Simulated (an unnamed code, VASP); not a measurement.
# Cross-check of TiTeSe between VASP and the unnamed code, part 2 of 2

One calculation is typed for both programs; each brings its own data sets. How far apart do they land? The cell is taken from a series of runs on this material, whose earlier steps may have relaxed, scaled, displaced or heated it; both programs get it as it stands.

VASP 6.6.1 and the unnamed code.

So far: The structure; VASP: zone-centre phonons, LDA.

### Step 3. The unnamed code: zone-centre phonons, LDA

Level of this step: the unnamed code beside VASP: Kohn-Sham DFT, plane waves, LDA (unnamed code).

The unnamed code runs on its default PAW (the set named soft_2) files.

The same cell, functional (in two slightly different forms), mesh and smearing now go to the unnamed code, which takes its cutoff from its data sets.

input.yaml reads:

```yaml
crystal:
  lattice:
    - [3.5348494999, 0.0, 0.0]
    - [-1.7674247499, 3.0612694655, 0.0]
    - [0.0, 0.0, 30.0]
  atoms:
    - { symbol: Ti, position: [0.0, 0.0, 0.3369655942] }
    - { symbol: Se, position: [0.3333333333, 0.6666666667, 0.384153163] }
    - { symbol: Te, position: [0.6666666667, 0.3333333333, 0.2755479094] }
  periodic: [true, true, false]
kpoints:
  mp_grid: { grid: [18, 18, 1] }
hamiltonian:
  xc: lda
scf:
  occupations: { method: methfessel_paxton, width: 0.15 }
output:
  eigenvalues: true
phonons:
  method: dfpt
```

On the command line:

```console
> dft run input.yaml --threads 8 --pin off --max-ram 14336MiB --backend cpu --events-out ev --progress --plain --runs-dir out
```

Numbers of over 12 decimals in the logs are rounded to 6 here.

What it wrote:

```text
Engine: dft, aarch64-unknown-linux-gnu
Pseudopotentials: kind: paw
Pseudopotential: Ti, paw, valence charge 12, recommended cutoff 420 eV (normal), Ti.paw
Pseudopotential: Se, paw, valence charge 16, recommended cutoff 420 eV (normal), Se.paw
Pseudopotential: Te, paw, valence charge 16, recommended cutoff 420 eV (normal), Te.paw
Functional definition: SPW92
  exchange = slater_x
  correlation = pw_c
Crystal: 3 atoms, lattice volume = 324.634 Å³
Basis set: ecut = 420 eV, 6299 PW (Γ), exchange–correlation on 48×48×432 points (8 copies of the dense FFT grid, shifted against one another)
Bands: 27, of which v1, the nominal top of the filled ones, is band 22 counted from 1 (21 counted from 0)
Symmetry: 6 space group operations
k-points: 91 of 324 (irreducible under 2 space group operations, time reversal used)
Non-local potential: Ti, projectors of the file, l = 0: 3, l = 1: 2, l = 2: 3, l = 3: 1
Non-local potential: Se, projectors of the file, l = 0: 2, l = 1: 2, l = 2: 3, l = 3: 1
Non-local potential: Te, projectors of the file, l = 0: 2, l = 1: 2, l = 2: 2, l = 3: 2
PAW form: soft (Blöchl's): semilocal exchange-correlation on the pseudo side does not see the compensation charge
PAW frozen core: Ti, regenerated for the run's functional, and the local potential with it (the file was generated under x = pbe(κ = 0.804, μ = 0.219515), c = pbe(β = 0.066725))
PAW frozen core: Se, regenerated for the run's functional, and the local potential with it (the file was generated under x = pbe(κ = 0.804, μ = 0.219515), c = pbe(β = 0.066725))
PAW frozen core: Te, regenerated for the run's functional, and the local potential with it (the file was generated under x = pbe(κ = 0.804, μ = 0.219515), c = pbe(β = 0.066725))
PAW one-centre angular grid: Ti, 590 points (default); XC on 64 Gauss nodes
PAW one-centre angular grid: Se, 590 points (default); XC on 64 Gauss nodes
PAW one-centre angular grid: Te, 590 points (default); XC on 64 Gauss nodes
Initial density: superposition of atomic densities (neutral atoms: chi_scale 0, normalization atom), corrected by the library's trained network
Initial wavefunctions: pseudopotential atomic-orbital guess
Functional: x = slater, c = lda
SCF iter   1: F=—  HF=-14663.436603 eV  |F-HF|=—  |Δ(HF+E_count)|=         —  Δρ=3.02e-3  dr2=2.19e-1  ethr=1.77e-3  ⟨swp⟩=12.1  Hψ=15457  notcnv=0
preconditioner: auto → LDOS  [metal: Δε(μ)=0.075 eV  Ē_g=6.955 eV  σ=0.150 eV  W_gap=0.37  n_scr=18 (ndim 8)  ℏωp=8.2 eV  f_vac=0.760  D(μ)=1.39/eV (n_scr^D=8)  β→1.0]
SCF iter   2: F=—  HF=-14663.437069 eV  |F-HF|=—  |Δ(HF+E_count)|=   4.66e-4  S|Δr|=    0.00e0  Δρ=2.95e-3  dr2=2.74e-1  ethr=4.99e-4  ⟨swp⟩=2.5  Hψ=4222  notcnv=0  defer=6
SCF iter   3: F=—  HF=-14663.418086 eV  |F-HF|=—  |Δ(HF+E_count)|=   1.90e-2  S|Δr|=    0.00e0  Δρ=8.29e-4  dr2=1.26e-2  ethr=4.99e-4  ⟨swp⟩=2.5  Hψ=3474  notcnv=0  defer=6
SCF iter   4: F=—  HF=-14663.416716 eV  |F-HF|=—  |Δ(HF+E_count)|=   1.37e-3  S|Δr|=    0.00e0  Δρ=1.38e-4  dr2=1.02e-4  ethr=2.86e-5  ⟨swp⟩=2.9  Hψ=3616  notcnv=0  defer=2
SCF iter   5: F=—  HF=-14663.416768 eV  |F-HF|=—  |Δ(HF+E_count)|=   5.21e-5  S|Δr|=    0.00e0  Δρ=4.41e-5  dr2=5.58e-6  ethr=2.31e-7  ⟨swp⟩=3.4  Hψ=5103  notcnv=0  defer=2
SCF iter   6: F=—  HF=-14663.416769 eV  |F-HF|=—  |Δ(HF+E_count)|=   1.51e-6  S|Δr|=    0.00e0  Δρ=1.77e-5  dr2=9.83e-7  ethr=1.27e-8  ⟨swp⟩=3.3  Hψ=5294  notcnv=0  defer=2
SCF iter   7: F=—  HF=-14663.416826 eV  |F-HF|=—  |Δ(HF+E_count)|=   5.65e-5  S|Δr|=    0.00e0  Δρ=3.10e-6  dr2=4.89e-8  ethr=2.24e-9  ⟨swp⟩=3.5  Hψ=5583  notcnv=0  defer=1
SCF iter   8: F=—  HF=-14663.416826 eV  |F-HF|=—  |Δ(HF+E_count)|=   5.59e-8  S|Δr|=    0.00e0  Δρ=1.16e-6  dr2=4.93e-9  ethr=1.11e-10  ⟨swp⟩=3.0  Hψ=4883  notcnv=0  defer=1
SCF iter   9: F=—  HF=-14663.416826 eV  |F-HF|=—  |Δ(HF+E_count)|=   1.98e-8  S|Δr|=    0.00e0  Δρ=3.33e-7  dr2=2.83e-10  ethr=1.12e-11  ⟨swp⟩=3.9  Hψ=6225  notcnv=0  defer=1
SCF iter  10: F=—  HF=-14663.416826 eV  |F-HF|=—  |Δ(HF+E_count)|=   8.07e-9  S|Δr|=    0.00e0  Δρ=9.22e-8  dr2=2.36e-11  ethr=1.00e-12  ⟨swp⟩=2.7  Hψ=3711  notcnv=0  defer=1
SCF iter  11: F=-14663.416826 eV  HF=-14663.416826 eV  |F-HF|=3.22e-10  |Δ(HF+E_count)|=   1.42e-9  S|Δr|=    0.00e0  Δρ=2.45e-8  dr2=2.19e-12  ethr=1.00e-12  ⟨swp⟩=12.9  Hψ=16234  notcnv=0
SCF 1 converged in 11 iterations: F = -14663.416826 eV  dr2 = 2.19e-12
  greatest PAW one-centre occupation: 1.000 electrons in one spin orbital (limit 2), on the Se atom at site 1 (counted from 0), in its partial waves of l = 2
DFPT response loops at Γ: preconditioner auto → none (partly filled bands, converged f_vac=0.760); β = 0.50; Broyden in place of MSR1
SCF converged after 11 iterations
Stability not checked: this state was not tested for a lower state beside it, because cold or Methfessel-Paxton smearing, or corrected tetrahedra, fill the levels in a way that the test cannot read (fill_not_monotonic; see scf.lower_state_search)
Free energy (F): -14663.416826 eV
Harris-Foulkes:  -14663.416826 eV  (|F-HF|=3.22e-10)
Internal energy: -14663.417163 eV  (E = F + TS)
E sigma→0 (E₀):  -14663.416910 eV
Entropy (-TS):   0.000337 eV (0.112 meV/atom)
Fermi energy:    -5.060382 eV
--- Per-component energies (eV) ---
  E_band       = -1459.352144
  E_kinetic    = 575.835564
  E_local      = -98307.874824  (includes V_loc(G=0)·N_el)
  E_nonlocal   = -882.509616
  E_hartree    = 48911.047384
  E_xc         = -325.693922
  E_vxc        = -327.046009  (∫ρ·V_xc dr)
  E_paw        = -7335.580828  (= ΣΔE_a)
  E_vpaw       = -339.851238  (= ΣTr[D̂ρ^β])
  E_aug_tail   = -0.000708  (compensation charges beyond the density's cutoff)
  E_ewald      = 42698.137813
  E_core_change = 3.221974  (= ΣΔE_core)
  E_smearing   = 0.000337  (= −TS)
  E_closure    = 0.000000  (closes the sum)
  Σ components = -14663.416826   (vs F -14663.416826, Δ=0.00e0)
--- Band table (eV; the first three rows and the last of 91) ---
  k-point 0: bands = [... 18 lower, -7.2781, -7.0224, -4.6707, -4.6707, -4.3328, -3.8344, -3.8344, -1.3034, ... 1 higher]
  k-point 1: bands = [... 18 lower, -7.2726, -6.8223, -4.8655, -4.7866, -4.4303, -3.7899, -3.7447, -1.5705, ... 1 higher]
  k-point 2: bands = [... 18 lower, -7.2602, -6.6048, -5.4754, -5.0250, -4.5228, -3.7296, -3.5884, -2.0731, ... 1 higher]
  k-point 90: bands = [... 18 lower, -8.1850, -7.9439, -7.4791, -6.9503, -4.3246, -3.8893, -3.5213, -2.6896, ... 1 higher]
--- Phonons (Γ-DFPT): 6 representative perturbations + reference, on 91 of 324 k-points (Σ response iterations 31) ---
  k mesh reduced under 2 symmetry operations, with k and −k counted as one. Each operation leaves every solved perturbation unchanged. A smaller set is not used because it would not reduce the number of displacements times k-points to solve
  ASR residual: 4.382e-5 → 0.000e0 eV/Å²; symmetrization residual: 3.492e-5 eV/Å²
  ASR residual per site (eV/Å²): 3.53e-5 4.38e-5 2.54e-5
  Γ frequencies (cm⁻¹): 0.00 0.00 0.00 106.85 106.85 163.77 207.05 207.05 322.43
  non-analytic LO–TO correction: not included (Born effective charges unavailable; polar crystals: no LO–TO splitting at Γ)
```

Elapsed: 1.8 min, on 8 threads of Arm Neoverse V1, shared host.

The column dr2 measures how far the density is from self-consistency, as an energy; F and HF (Harris–Foulkes) agree once it is small.

### Step 4. Comparison

Known differences besides the potentials themselves: the unnamed code cuts the interaction across the vacuum, VASP repeats the sheet without a dipole correction; the data sets hold 44 valence electrons in the unnamed code (on its default PAW (the set named soft_2) files) and 24 in VASP; the cutoff is 420 eV in the unnamed code and 500 eV in VASP; VASP's log shows a relativistic correction to its local exchange, the unnamed code's none. Total energies have different zeros and are not compared.

Compared:

```tsv
quantity	unnamed code	VASP	difference
optical mode 1 to 2 (cm⁻¹)	106.8	107.1	-0.24 %
optical mode 3 (cm⁻¹)	163.8	163.8	-0.03 %
optical mode 4 to 5 (cm⁻¹)	207.1	208.4	-0.66 %
optical mode 6 (cm⁻¹)	322.4	323.5	-0.32 %
```

Modes are paired by rising frequency, not by their patterns, so a pair may set unlike modes beside each other; they are those without the splitting of longitudinal modes. Where the cell holds vacuum, a pressure given here is an average over it and none of the material.

### Step 5. What came out

```json
{
 "r.m.s. difference of the optical zone-centre modes, each program's sorted by frequency (zone-centre phonons, LDA)": "0.91 cm⁻¹",
 "difference in optical mode 4 to 5 (zone-centre phonons, LDA)": "-0.7 %"
}
```

What this shows: The r.m.s. difference of the optical zone-centre modes, each program's sorted by frequency is 0.91 cm⁻¹ (zone-centre phonons, LDA). The data sets hold unlike numbers of valence electrons (44 in the unnamed code and 24 in VASP), so part of the differences may come from the potentials. Among the rows given in per cent, the largest difference of the zone-centre phonons, LDA pair is in optical mode 4 to 5, -0.7 %. Such differences can come from data sets, numerical settings and the points named under the comparisons, not from the functional's error against experiment.

[Lines on the potential files, build, host, timing and source positions are cut from VASP's logs without a mark.]

[Logs are printed without paths, hosts, clocks, repeated set-up lines and the standing remarks that a program may print on its own settings, such as how far it seeks lower states.]

[Hosts, paths, dates, database ids (printed as entryN), source tags and the programs' standing remarks are cut or masked in the printed files.]

[VASP runs that did not converge can be left out without a line of their own.]
